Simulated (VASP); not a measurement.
# Cd2SeS (P3m1) in VASP: single point with PBEsol

Aim: the single point of Cd2SeS with PBEsol.

Program: VASP 6.6.1. These are calculated values, not measurements. Logs are shortened: lines on timing, memory, paths and dates and some standing lists are left out, and cuts for length are marked.

**1. The cell of the first run**

It takes space group P3m1 (No. 156, trigonal). The conventional cell has a = 4.211 Å, b = 4.211 Å, c = 13.741 Å, α = 90.00°, β = 90.00°, γ = 120.00°. Within 3.4 Å of Cd (site symmetry 3m) lie 3 S at 2.55 Å and 1 Se at 2.64 Å. Cd (site symmetry 3m) has 1 S at 2.52 Å and 3 Se at 2.61 Å within 3.3 Å. Within 3.4 Å of Cd (site symmetry 3m) lie 4 Se at 2.61 to 2.63 Å. Cd (site symmetry 3m) has 4 S at 2.53 to 2.55 Å within 3.3 Å. Within 3.4 Å of Se (site symmetry 3m) lie 4 Cd at 2.61 to 2.64 Å. Within 3.4 Å of Se (site symmetry 3m) lie 4 Cd at 2.61 to 2.63 Å. Within 3.3 Å of S (site symmetry 3m) lie 4 Cd at 2.52 to 2.55 Å. Within 3.3 Å of S (site symmetry 3m) lie 4 Cd at 2.53 to 2.55 Å.

**2. Single point, PBEsol**

File INCAR:

```
SYSTEM = Cd2SeS
PREC = Accurate ; ENCUT = 500
EDIFF = 1E-6 ; ISMEAR = 0
SIGMA = 0.02 ; LREAL = .FALSE.
LASPH = .TRUE. ; NELM = 120
ALGO = Normal ; ISIF = 2
LWAVE = .FALSE. ; LCHARG = .FALSE.
GGA = PS ; NBANDS = 46
GGA_COMPAT = .FALSE.
```

File KPOINTS:

```
regular mesh
0
G
  6 6 2
  0 0 0
```

File POSCAR:

```
Cd2SeS
1.0
    4.2109753332      0.0000000000      0.0000000000
   -2.1054876666      3.6468116132      0.0000000000
    0.0000000000      0.0000000000     13.7411518983
Cd Se S
4 2 2
Direct
    0.3333333333      0.6666666667     -0.0103508999
    0.3333333333      0.6666666667      0.5109716418
    0.6666666667      0.3333333333      0.2505298092
    0.6666666667      0.3333333333      0.7501100210
    0.3333333333      0.6666666667      0.1817686867
    0.6666666667      0.3333333333      0.4419983239
    0.3333333333      0.6666666667      0.6946537105
    0.6666666667      0.3333333333      0.9343187070
```

Potentials or basis: VASP PAW PBE potentials, release 64 (Cd, Se, S).

The run is started by

```sh
$ cat potpaw_PBE.64/Cd/POTCAR potpaw_PBE.64/Se/POTCAR potpaw_PBE.64/S/POTCAR > POTCAR
$ mpirun -np 1 vasp_std > vasp.out
```

OUTCAR:

```text
SYSTEM = Cd2SeS
   PREC = Accurate
   ENCUT = 500
   EDIFF = 1E-6
   ISMEAR = 0
   LREAL = .FALSE.
   LASPH = .TRUE.
   NELM = 120
   ISIF = 2
   GGA = PS

 ion  position               nearest neighbor table
   1  0.333  0.667  0.990-   8 2.55   8 2.55   8 2.55   5 2.64
   2  0.333  0.667  0.511-   7 2.52   6 2.61   6 2.61   6 2.61
   3  0.667  0.333  0.251-   5 2.61   5 2.61   5 2.61   6 2.63
   4  0.667  0.333  0.750-   8 2.53   7 2.55   7 2.55   7 2.55
   5  0.333  0.667  0.182-   3 2.61   3 2.61   3 2.61   1 2.64
   6  0.667  0.333  0.442-   2 2.61   2 2.61   2 2.61   3 2.63
   7  0.333  0.667  0.695-   2 2.52   4 2.55   4 2.55   4 2.55
   8  0.667  0.333  0.934-   4 2.53   1 2.55   1 2.55   1 2.55

  LATTYP: Found a hexagonal cell.
 ALAT       =     4.2109753332
 C/A-ratio  =     3.2631755855

  Lattice vectors:

 A1 = (   4.2109753332,   0.0000000000,   0.0000000000)
 A2 = (  -2.1054876666,   3.6468116132,   0.0000000000)
 A3 = (   0.0000000000,   0.0000000000,  13.7411518983)

Analysis of symmetry for initial positions (statically):
=====================================================================
 Subroutine PRICEL returns:
 Original cell was already a primitive cell.

 Routine SETGRP: Setting up the symmetry group for a
 hexagonal supercell.

 Subroutine GETGRP returns: Found  6 space group operations
 (whereof  6 operations were pure point group operations)
 out of a pool of 24 trial point group operations.

The static configuration has the point symmetry C_3v.

Analysis of symmetry for dynamics (positions and initial velocities):
=====================================================================
 Subroutine PRICEL returns:
 Original cell was already a primitive cell.

 Routine SETGRP: Setting up the symmetry group for a
 hexagonal supercell.

 Subroutine GETGRP returns: Found  6 space group operations
 (whereof  6 operations were pure point group operations)
 out of a pool of 24 trial point group operations.

The dynamic configuration has the point symmetry C_3v.

 Subroutine INISYM returns: Found  6 space group operations
 (whereof  6 operations are pure point group operations),
 and found     1 'primitive' translations

----------------------------------------------------------------------------------------

                                     Primitive cell

  volume of cell :     211.0178

  direct lattice vectors                    reciprocal lattice vectors
     4.210975333  0.000000000  0.000000000     0.237474675  0.137106068  0.000000000
    -2.105487667  3.646811613  0.000000000     0.000000000  0.274212135  0.000000000
     0.000000000  0.000000000 13.741151898     0.000000000  0.000000000  0.072774103

  length of vectors
     4.210975333  4.210975333 13.741151898     0.274212135  0.274212135  0.072774103

  position of ions in fractional coordinates (direct lattice)
     0.333333333  0.666666667  0.989649100
     0.333333333  0.666666667  0.510971642
     0.666666667  0.333333333  0.250529809
     0.666666667  0.333333333  0.750110021
     0.333333333  0.666666667  0.181768687
     0.666666667  0.333333333  0.441998324
     0.333333333  0.666666667  0.694653710
     0.666666667  0.333333333  0.934318707

  ion indices of the primitive-cell ions
   primitive index   ion index
                 1           1
                 2           2
                 3           3
                 4           4
                 5           5
                 6           6
                 7           7
                 8           8

----------------------------------------------------------------------------------------

 KPOINTS: regular mesh

Automatic generation of k-mesh.
 Grid dimensions read from file:
 generate k-points for:    6    6    2

 Generating k-lattice:

  Cartesian coordinates                     Fractional coordinates (reciprocal lattice)
     0.039579113  0.022851011  0.000000000     0.166666667  0.000000000  0.000000000
     0.000000000  0.045702023  0.000000000     0.000000000  0.166666667  0.000000000
     0.000000000  0.000000000  0.036387051     0.000000000  0.000000000  0.500000000

  Length of vectors
     0.045702023  0.045702023  0.036387051

  Shift w.r.t. Gamma in fractional coordinates (k-lattice)
     0.000000000  0.000000000  0.000000000

 Subroutine IBZKPT returns following result:
 ===========================================

 Found     14 irreducible k-points:

 Following reciprocal coordinates:
            Coordinates               Weight
  0.000000  0.000000  0.000000      1.000000
  0.166667  0.000000  0.000000      6.000000
  0.333333  0.000000  0.000000      6.000000
  0.500000  0.000000  0.000000      3.000000
  0.166667  0.166667  0.000000      6.000000
  0.333333  0.166667  0.000000     12.000000
  0.333333  0.333333  0.000000      2.000000
  0.000000  0.000000  0.500000      1.000000
  0.166667  0.000000  0.500000      6.000000
  0.333333  0.000000  0.500000      6.000000
  0.500000  0.000000  0.500000      3.000000
  0.166667  0.166667  0.500000      6.000000
  0.333333  0.166667  0.500000     12.000000
  0.333333  0.333333  0.500000      2.000000
   k-points           NKPTS =     14   k-points in BZ     NKDIM =     14   number of bands    NBANDS=     46
   number of dos      NEDOS =    301   number of ions     NIONS =      8
   total plane-waves  NPLWV = 102400
   dimension x,y,z NGX =    32 NGY =   32 NGZ =  100
   dimension x,y,z NGXF=    64 NGYF=   64 NGZF=  200
   ions per type =               4   2   2
   NGX,Y,Z   is equivalent  to a cutoff of  12.63, 12.63, 12.10 a.u.
   NGXF,Y,Z  is equivalent  to a cutoff of  25.27, 25.27, 24.20 a.u.
 SYSTEM =  Cd2SeS
   PREC   = accura    normal or accurate (medium, high low for compatibility)
   ISTART =      0    job   : 0-new  1-cont  2-samecut
   ICHARG =      2    charge: 1-file 2-atom 10-const
   ISPIN  =      1    spin polarized calculation?
   LNONCOLLINEAR =      F non collinear calculations
   LSORBIT =      F    spin-orbit coupling
   LASPH  =      T    aspherical Exc in radial PAW
   ENCUT  =  500.0 eV  36.75 Ry    6.06 a.u.   7.68  7.68 25.05*2*pi/ulx,y,z
   NELM   =    120;   NELMIN=  2; NELMDL= -5     # of ELM steps
   EDIFF  = 0.1E-05   stopping-criterion for ELM
   LREAL  =      F    real-space projection
   EDIFFG = 0.1E-04   stopping-criterion for IOM
   NSW    =      0    number of steps for IOM
   IBRION =     -1    ionic relax: 0-MD 1-quasi-New 2-CG
   NFREE  =      0    steps in history (QN), initial steepest desc. (CG)
   ISIF   =      2    stress and relaxation
   ISYM   =      2    0-nonsym 1-usesym 2-fastsym
   POTIM  = 0.5000    time-step for ionic-motion
   TEBEG  =    0.0;   TEEND  =   0.0 temperature during run
   PSTRESS=    0.0 pullay stress
   NELECT =      72.0000    total number of electrons
   NUPDOWN=      -1.0000    fix difference up-down
   EMIN   =  10.00;   EMAX   =-10.00  energy-range for DOS
   EFERMI =   0.00;   METHOD = LEGACY
   ISMEAR =     0;   SIGMA  =   0.02  broadening in eV -4-tet -1-fermi 0-gaus
   EFERMI_NEDOS =   21; number of points for ismear=-14 and -15
   IALGO  =     38    algorithm
   IMIX   =      4    mixing-type and parameters
     AMIX     =   0.40;   BMIX     =  1.00
     AMIX_MAG =   1.60;   BMIX_MAG =  1.00
  volume/ion in A,a.u.               =      26.38       178.00
  Fermi-wavevector in a.u.,A,eV,Ry     =   1.143965  2.161780 17.805334  1.308655
  Thomas-Fermi vector in A             =   2.280658
   LORBIT       =      0    0 simple, 1 ext, 2 COOP (PROOUT), +10 PAW based schemes
   GGA     = PS    functional components
   LHFCALC =     F    Hartree Fock is set to
   AEXX    =    0.0000 exact exchange contribution
   IVDW    =     0    specifies the selected vdW correction
   LEPSILON=     F    determine dielectric tensor
   LRPA    =     F    only Hartree local field effects (RPA)
 non-spin polarized calculation
 Gauss-broadening in eV      SIGMA  =   0.02
  energy-cutoff  :      500.00
  volume of cell :      211.02
 maximum number of plane-waves:      5409
 NGX is ok and might be reduce to    32
   NGX = 15   NGY = 15   NGZ = 51

 number of electron      72.0000003 magnetization

 Free energy of the ion-electron system (eV)
  ---------------------------------------------------
  ext. energy  EPLUGINS =         0.00000000
  ---------------------------------------------------
  free energy    TOTEN  =       -25.91864692 eV

  energy without entropy =      -25.91864692  energy(sigma->0) =      -25.91864692

 E-fermi :   1.2967     XC(G=0):  -9.2400

 val. band max:        1.1867452133   @ k =   0.0000   0.0000   0.0000
 cond. band min:       1.8163594003   @ k =   0.0000   0.0000   0.0000
 fundamental gap:      0.6296141870
 Fermi energy:         1.2966573402

 k-point     1 :       0.0000    0.0000    0.0000
  band No.  band energies     occupation
      1     -11.5016      2.00000
      2     -11.2871      2.00000
      3     -11.2851      2.00000
      4     -11.0680      2.00000
      5      -6.8415      2.00000
      6      -6.8415      2.00000
[... 38 lines left out ...]
     45       7.4710      0.00000
     46       7.4986      0.00000

 k-point     2 :       0.1667    0.0000    0.0000
  band No.  band energies     occupation
      1     -11.4103      2.00000
      2     -11.2194      2.00000
      3     -11.2163      2.00000
      4     -11.0276      2.00000
      5      -6.8026      2.00000
      6      -6.8004      2.00000
[... 38 lines left out ...]
     45       7.4630      0.00000
     46       7.7028      0.00000

 k-point     3 :       0.3333    0.0000    0.0000
  band No.  band energies     occupation
      1     -11.2126      2.00000
      2     -11.0844      2.00000
      3     -11.0763      2.00000
      4     -10.9582      2.00000
      5      -6.7545      2.00000
      6      -6.7332      2.00000
[... 528 lines left out ...]
     45       7.2822      0.00000
     46       7.4686      0.00000

 k-point    14 :       0.3333    0.3333    0.5000
  band No.  band energies     occupation
      1     -11.0224      2.00000
      2     -11.0001      2.00000
      3     -10.9678      2.00000
      4     -10.9407      2.00000
      5      -6.7348      2.00000
      6      -6.6643      2.00000
[... 38 lines left out ...]
     45       7.5363      0.00000
     46       7.8950      0.00000

------------------------ aborting loop because EDIFF is reached ----------------------------------------

  FORCE on cell =-STRESS in cart. coord.  units (eV):
  Direction    XX          YY          ZZ          XY          YZ          ZX
  --------------------------------------------------------------------------------------
  -------------------------------------------------------------------------------------
  Total        0.5021028      0.5021028      0.4657954      0.0000000      0.0000000      0.0000000
  in kB        3.8122738      3.8122738      3.5366053      0.0000000      0.0000000      0.0000000
  external PRESSURE =       3.7203843 kB  Pullay stress =       0.0000000 kB

 VOLUME and BASIS-vectors are now :
 -----------------------------------------------------------------------------
  energy-cutoff  :      500.00
  volume of cell :      211.02
      direct lattice vectors                 reciprocal lattice vectors
     4.210975333  0.000000000  0.000000000     0.237474675  0.137106068  0.000000000
    -2.105487667  3.646811613  0.000000000     0.000000000  0.274212135  0.000000000
     0.000000000  0.000000000 13.741151898     0.000000000  0.000000000  0.072774103

 POSITION                                       TOTAL-FORCE (eV/Angst)
 -----------------------------------------------------------------------------------
     -0.00000      2.43121     13.59892        -0.000000      0.000000      0.002895
     -0.00000      2.43121      7.02134        -0.000000      0.000000      0.001486
      2.10549      1.21560      3.44257        -0.000000      0.000000      0.007380
      2.10549      1.21560     10.30738        -0.000000      0.000000     -0.002658
     -0.00000      2.43121      2.49771        -0.000000      0.000000     -0.008198
      2.10549      1.21560      6.07357        -0.000000      0.000000     -0.008401
     -0.00000      2.43121      9.54534         0.000000      0.000000      0.003547
      2.10549      1.21560     12.83862         0.000000     -0.000000      0.003949
 -----------------------------------------------------------------------------------
    total drift:                               -0.000000     -0.000001     -0.000985

  FREE ENERGIE OF THE ION-ELECTRON SYSTEM (eV)
  ---------------------------------------------------
  free  energy   TOTEN  =       -25.9186469200 eV

  energy  without entropy=      -25.9186469200  energy(sigma->0) =      -25.91864692
```

Run time: 2.7 min. Hardware: 1 thread of Intel Xeon (Emerald Rapids), shared host; peak memory 0.37 GiB.

Results:

- Free energy: -25.9186 eV
- Pressure: 0.4 GPa
- Largest force: 0.008 eV/Å
- Band gap on the k mesh: 0.63 eV

Forces in eV/Å, atoms in the order of the input:
```
Cd   0.000  0.000  0.003
Cd   0.000  0.000  0.001
Cd   0.000  0.000  0.007
Cd   0.000  0.000 -0.003
Se   0.000  0.000 -0.008
Se   0.000  0.000 -0.008
S    0.000  0.000  0.004
S    0.000  0.000  0.004
```

Caveat: semilocal functionals underestimate gaps, and a narrow one can read as zero; the PAW data sets were made with another functional, which shifts forces and pressure a little.
